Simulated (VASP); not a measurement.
All values below come from PBE GGA with spin-orbit coupling, VASP's PBE PAW potentials (set 64) (plane waves; VASP).

VASP ran on this input.

**KPOINTS**
```
Automatic mesh
0
Gamma
4 4 4
0 0 0
```

### INCAR
```
! general
SYSTEM         =  FeSe2
PREC           =  Accurate
ENCUT          =  300
LREAL          =  F
LASPH          =  T

! electronic loop
EDIFF          =  1E-6
NELM           =  100
ALGO           =  Normal
LMAXMIX        =  4

! smearing
ISMEAR         =  -1
SIGMA          =  0.1

! functional
GGA            =  PE
GGA_COMPAT     =  F

! spin
MAGMOM         =  0.0 0.0 4.0 0.0 0.0 0.0 0.0 0.0 0.0
LSORBIT        =  T
LNONCOLLINEAR  =  T

! ions
ISIF           =  2

! output
LWAVE          =  F
LCHARG         =  F
LORBIT         =  11
```

File POSCAR:
```
FeSe2
6.1060110
  0.2582743464   0.1491147003   1.0000000000
 -0.2582743464   0.1491147003   1.0000000000
  0.0000000000  -0.2982295643   1.0000000000
Fe Se
1 2
Cartesian
  0.0000000000   0.0000000000   0.0000000000
 -0.0000000000  -0.0000001232   2.2569000000
 -0.0000000000  -0.0000000952   1.7430000000
```

POTCAR, in this order: Fe Se (PBE.64 set). Program: vasp_ncl.

The resulting files:

File OUTCAR:
```
 ion  position               nearest neighbor table
   1  0.000  0.000  0.000-   2 2.40   2 2.40   2 2.40   3 2.40   3 2.40   3 2.40
   2  0.752  0.752  0.752-   1 2.40   1 2.40   1 2.40
   3  0.581  0.581  0.581-   1 2.40   1 2.40   1 2.40
  LATTYP: Found a trigonal (rhomboedric) cell.
 ALAT       =     6.3717646145
 COS(alpha) =     0.8774852847
 Subroutine PRICEL returns:
 Original cell was already a primitive cell.
 Subroutine GETGRP returns: Found  6 space group operations
The static configuration has the point symmetry C_3v.
The dynamic configuration has the point symmetry C_3v.
 Subroutine GETGRP returns: Found  3 space group operations
The overall configuration has the point symmetry C_3 .
 Subroutine INISYM returns: Found  3 space group operations
 Subroutine IBZKPT returns following result:
 Found     24 irreducible k-points:

 Following reciprocal coordinates:
            Coordinates               Weight
  0.000000  0.000000  0.000000      1.000000
  0.250000  0.000000  0.000000      3.000000
 -0.250000  0.000000 -0.000000      3.000000
  0.500000  0.000000  0.000000      3.000000
  0.250000  0.250000  0.000000      3.000000
 -0.250000 -0.250000 -0.000000      3.000000
  0.500000  0.250000  0.000000      3.000000
  0.500000 -0.250000  0.000000      3.000000
  0.500000  0.000000 -0.250000      3.000000
  0.500000  0.000000  0.250000      3.000000
 -0.250000  0.250000  0.000000      3.000000
  0.250000 -0.250000  0.000000      3.000000
  0.500000  0.500000  0.000000      3.000000
  0.250000  0.250000  0.250000      1.000000
 -0.250000 -0.250000 -0.250000      1.000000
  0.500000  0.250000  0.250000      3.000000
  0.500000 -0.250000 -0.250000      3.000000
 -0.250000  0.250000  0.250000      3.000000
  0.250000 -0.250000 -0.250000      3.000000
  0.500000  0.500000  0.250000      3.000000
  0.500000  0.500000 -0.250000      3.000000
 -0.250000  0.500000  0.250000      3.000000
  0.250000  0.500000 -0.250000      3.000000
  0.500000  0.500000  0.500000      1.000000
   k-points           NKPTS =     24   k-points in BZ     NKDIM =     24   number of bands    NBANDS=     32
   number of dos      NEDOS =    301   number of ions     NIONS =      3
   total plane-waves  NPLWV =  46656
   dimension x,y,z NGX =    36 NGY =   36 NGZ =   36
   dimension x,y,z NGXF=    72 NGYF=   72 NGZF=   72
   ions per type =               1   2
   PREC   = accura    normal or accurate (medium, high low for compatibility)
   ISTART =      0    job   : 0-new  1-cont  2-samecut
   ICHARG =      2    charge: 1-file 2-atom 10-const
   ISPIN  =      1    spin polarized calculation?
   LNONCOLLINEAR =      T non collinear calculations
   LSORBIT =      T    spin-orbit coupling
   INIWAV =      1    electr: 0-lowe 1-rand  2-diag
   ENCUT  =  300.0 eV  22.05 Ry    4.70 a.u.   9.00  9.00  9.00*2*pi/ulx,y,z
   NELM   =    100;   NELMIN=  2; NELMDL= -5     # of ELM steps
   EDIFF  = 0.1E-05   stopping-criterion for ELM
   LREAL  =      F    real-space projection
   NLSPLINE    = F    spline interpolate recip. space projectors
   LMAXMIX     =    4 max onsite mixed and CHGCAR
   VOSKOWN=      0    Vosko Wilk Nusair interpolation
   EDIFFG = 0.1E-04   stopping-criterion for IOM
   NSW    =      0    number of steps for IOM
   NBLOCK =      1;   KBLOCK =      1    inner block; outer block
   IBRION =     -1    ionic relax: 0-MD 1-quasi-New 2-CG
   NFREE  =      0    steps in history (QN), initial steepest desc. (CG)
   ISIF   =      2    stress and relaxation
   ISYM   =      2    0-nonsym 1-usesym 2-fastsym
   TEIN   =    0.0    initial temperature
   TEBEG  =    0.0;   TEEND  =   0.0 temperature during run
   SMASS  =  -3.00    Nose mass-parameter (am)
   PSTRESS=    0.0 pullay stress
...
```

**OSZICAR**
```
       N       E                     dE             d eps       ncg     rms          rms(c)
DAV:   1     0.115339316578E+03    0.11534E+03   -0.59954E+03  1536   0.784E+02
DAV:   2    -0.607876661589E+01   -0.12142E+03   -0.11388E+03  1584   0.230E+02
DAV:   3    -0.171173459449E+02   -0.11039E+02   -0.10542E+02  1976   0.769E+01
DAV:   4    -0.174228483556E+02   -0.30550E+00   -0.30444E+00  1784   0.148E+01
DAV:   5    -0.174298433723E+02   -0.69950E-02   -0.69925E-02  1992   0.209E+00    0.164E+01
DAV:   6    -0.264078418091E+02   -0.89780E+01   -0.42940E+01  1896   0.120E+02    0.389E+01
DAV:   7    -0.157619968797E+02    0.10646E+02   -0.16929E+01  1936   0.957E+01    0.509E+00
DAV:   8    -0.159416689935E+02   -0.17967E+00   -0.28200E+00  2288   0.161E+01    0.324E+00
DAV:   9    -0.159269878186E+02    0.14681E-01   -0.21275E-01  2200   0.569E+00    0.146E+00
DAV:  10    -0.159242046377E+02    0.27832E-02   -0.52657E-02  1664   0.212E+00    0.578E-01
DAV:  11    -0.159216243360E+02    0.25803E-02   -0.31087E-02  1656   0.151E+00    0.421E-01
DAV:  12    -0.159243924253E+02   -0.27681E-02   -0.12087E-02  1672   0.932E-01    0.138E-01
DAV:  13    -0.159247703410E+02   -0.37792E-03   -0.24090E-02  1648   0.128E+00    0.111E-01
DAV:  14    -0.159246612919E+02    0.10905E-03   -0.20013E-02  1624   0.111E+00    0.615E-02
DAV:  15    -0.159251114765E+02   -0.45018E-03   -0.27941E-02  1592   0.123E+00    0.855E-02
DAV:  16    -0.159247954580E+02    0.31602E-03   -0.12791E-02  1584   0.865E-01    0.599E-02
DAV:  17    -0.159247956158E+02   -0.15785E-06   -0.22979E-02  1560   0.117E+00    0.618E-02
DAV:  18    -0.159245662724E+02    0.22934E-03   -0.16107E-02  1544   0.943E-01    0.478E-02
DAV:  19    -0.159246951368E+02   -0.12886E-03   -0.17763E-02  1536   0.998E-01    0.568E-02
DAV:  20    -0.159245270138E+02    0.16812E-03   -0.13581E-02  1536   0.851E-01    0.444E-02
DAV:  21    -0.159243500773E+02    0.17694E-03   -0.11388E-02  1536   0.795E-01    0.388E-02
DAV:  22    -0.159241910484E+02    0.15903E-03   -0.63529E-03  1536   0.614E-01    0.279E-02
DAV:  23    -0.159242778454E+02   -0.86797E-04   -0.62596E-03  1536   0.598E-01    0.333E-02
DAV:  24    -0.159241889793E+02    0.88866E-04   -0.42099E-03  1568   0.497E-01    0.313E-02
DAV:  25    -0.159240550864E+02    0.13389E-03   -0.37254E-03  1560   0.469E-01    0.215E-02
DAV:  26    -0.159240258956E+02    0.29191E-04   -0.16793E-03  1592   0.337E-01    0.164E-02
DAV:  27    -0.159240413642E+02   -0.15469E-04   -0.15719E-03  1600   0.312E-01    0.200E-02
DAV:  28    -0.159239705072E+02    0.70857E-04   -0.94943E-04  1584   0.248E-01    0.960E-03
DAV:  29    -0.159239739530E+02   -0.34458E-05   -0.67591E-04  1568   0.202E-01    0.108E-02
DAV:  30    -0.159239759859E+02   -0.20329E-05   -0.60499E-04  1552   0.184E-01    0.108E-02
DAV:  31    -0.159239628319E+02    0.13154E-04   -0.49093E-04  1544   0.173E-01    0.883E-03
DAV:  32    -0.159239482098E+02    0.14622E-04   -0.22877E-04  1568   0.128E-01    0.394E-03
DAV:  33    -0.159239510279E+02   -0.28181E-05   -0.18403E-04  1552   0.113E-01    0.581E-03
DAV:  34    -0.159239490895E+02    0.19384E-05   -0.12579E-04  1584   0.936E-02    0.484E-03
DAV:  35    -0.159239483751E+02    0.71444E-06   -0.12763E-04  1568   0.917E-02    0.440E-03
DAV:  36    -0.159239466932E+02    0.16819E-05   -0.99545E-05  1552   0.812E-02    0.351E-03
DAV:  37    -0.159239475204E+02   -0.82725E-06   -0.11986E-04  1552   0.915E-02    0.448E-03
DAV:  38    -0.159239445408E+02    0.29796E-05   -0.45159E-05  1568   0.579E-02    0.252E-03
DAV:  39    -0.159239439387E+02    0.60212E-06   -0.27678E-05  1592   0.443E-02    0.206E-03
DAV:  40    -0.159239439275E+02    0.11211E-07   -0.25967E-05  1568   0.425E-02    0.251E-03
DAV:  41    -0.159239435433E+02    0.38415E-06   -0.14522E-05  1552   0.323E-02    0.166E-03
DAV:  42    -0.159239433366E+02    0.20668E-06   -0.17561E-05  1552   0.349E-02    0.177E-03
DAV:  43    -0.159239430151E+02    0.32158E-06   -0.12092E-05  1552   0.280E-02    0.156E-03
DAV:  44    -0.159239429614E+02    0.53682E-07   -0.46652E-06  1584   0.177E-02
   1 F= -.15923943E+02 E0= -.15907174E+02  d E =-.335389E-01  mag=     0.0000    -0.0000     1.9758
```

### OUTCAR
```
------------------------ aborting loop because EDIFF is reached ----------------------------------------
  FORCE on cell =-STRESS in cart. coord.  units (eV):
  Direction    XX          YY          ZZ          XY          YZ          ZX
  --------------------------------------------------------------------------------------
  Total        2.0561451      2.0561449      1.9933708     -0.0000006     -0.0000001     -0.0000000
  in kB       62.6236612     62.6236540     60.7117546     -0.0000178     -0.0000033     -0.0000000
  external PRESSURE =      61.9863566 kB  Pullay stress =       0.0000000 kB
  volume of cell :       52.60
      direct lattice vectors                 reciprocal lattice vectors
     1.577026000  0.910496000  6.106011000     0.317052477  0.183050344  0.054591024
    -1.577026000  0.910496000  6.106011000    -0.317052477  0.183050344  0.054591024
     0.000000000 -1.820993000  6.106011000     0.000000000 -0.366100687  0.054590994
 POSITION                                       TOTAL-FORCE (eV/Angst)
 -----------------------------------------------------------------------------------
      0.00000      0.00000      0.00000         0.000000     -0.000000      0.056714
      0.00000     -0.00000     13.78066         0.000000     -0.000000      0.063577
      0.00000     -0.00000     10.64278         0.000000      0.000000     -0.120291
 -----------------------------------------------------------------------------------
    total drift:                                0.000000      0.000002     -0.002055
  FREE ENERGIE OF THE ION-ELECTRON SYSTEM (eV)
  ---------------------------------------------------
  free  energy   TOTEN  =       -15.9239429614 eV

  energy  without entropy=      -15.8904040950  energy(sigma->0) =      -15.90717353

 total charge

# of ion       s       p       d       tot
------------------------------------------
    1        0.397   0.521   6.349   7.268
    2        1.501   2.240   0.068   3.809
    3        1.503   2.237   0.068   3.807
--------------------------------------------------
tot          3.401   4.998   6.485  14.884

 magnetization (x)

# of ion       s       p       d       tot
------------------------------------------
    1        0.000   0.000   0.000   0.000
    2        0.000   0.000   0.000   0.000
    3        0.000   0.000   0.000   0.000
--------------------------------------------------
tot          0.000   0.000   0.000   0.000

 magnetization (y)

# of ion       s       p       d       tot
------------------------------------------
    1       -0.000  -0.000  -0.000  -0.000
    2       -0.000   0.000  -0.000   0.000
    3       -0.000   0.000  -0.000   0.000
--------------------------------------------------
tot         -0.000   0.000  -0.000  -0.000

 magnetization (z)

# of ion       s       p       d       tot
------------------------------------------
    1        0.022   0.013   2.004   2.039
    2        0.007  -0.064   0.001  -0.055
    3        0.008  -0.070   0.002  -0.060
--------------------------------------------------
tot          0.037  -0.120   2.007   1.924

 Ion:    1  E_soc:     -0.0099678

 Ion:    2  E_soc:     -0.0435257

 Ion:    3  E_soc:     -0.0434143
```
(Selected blocks of OUTCAR.)

OUTCAR:
```
 val. band max:        5.7245092641   @ k =   0.5000  -0.2500  -0.2500

 cond. band min:       6.0227425695   @ k =   0.5000   0.5000   0.2500


 Fermi energy:         5.7563858473

 k-point     1 :       0.0000    0.0000    0.0000
  band No.  band energies     occupation
      1     -10.1303      1.00000
      2     -10.1142      1.00000
      3      -8.5683      1.00000
      4      -8.5314      1.00000
      5      -1.6272      1.00000
      6      -1.5006      1.00000
      7       2.3805      1.00000
      8       2.4283      1.00000
      9       2.8845      1.00000
     10       2.9704      1.00000
     11       3.0253      1.00000
     12       3.8303      1.00000
     13       3.8724      1.00000
     14       4.2902      1.00000
     15       4.4066      1.00000
     16       4.7645      0.99995
     17       4.9117      0.99979
     18       4.9830      0.99956
     19       7.4317      0.00000
     20       7.5560      0.00000
     21       7.7263      0.00000
     22       7.7883      0.00000
     23       7.8542      0.00000
     24       8.0463      0.00000
     25       8.0773      0.00000
     26       8.3137      0.00000
     27      11.3586      0.00000
     28      11.6574      0.00000
     29      13.7966      0.00000
     30      13.9777      0.00000
     31      14.2578      0.00000
     32      14.3055      0.00000

 k-point     2 :       0.2500    0.0000    0.0000
  band No.  band energies     occupation
      1      -9.2033      1.00000
      2      -9.1796      1.00000
      3      -7.8685      1.00000
      4      -7.8351      1.00000
      5      -0.6267      1.00000
      6      -0.4767      1.00000
      7       1.1016      1.00000
      8       1.5140      1.00000
      9       1.8076      1.00000
     10       2.3681      1.00000
     11       2.4615      1.00000
     12       2.8587      1.00000
     13       2.9750      1.00000
     14       3.5921      1.00000
     15       3.9111      1.00000
     16       4.2111      1.00000
...
```

The result is a metal: the lines "val. band max" and "cond. band min" give levels on either side of the Fermi energy on this coarse mesh, not the edges of a band gap.

At this cut-off the stress carries a Pulay error, which pulls relaxed volumes low.

The structure was generated: FeSe2 was put into an ordered model structure, which need not be its known phase. The cell was not relaxed at this level. The k-mesh is coarse (spacing up to 0.58 per Å, 2π included), so the numbers may not be converged in it. The run is one of a series of settings (GGA_COMPAT = .FALSE., ISPIN removed, LNONCOLLINEAR = .TRUE., LSORBIT = .TRUE., MAGMOM = 0.0 0.0 4.0 0.0 0.0 0.0 0.0 0.0 0.0, program vasp_ncl against the base run), some of them coarse on purpose.
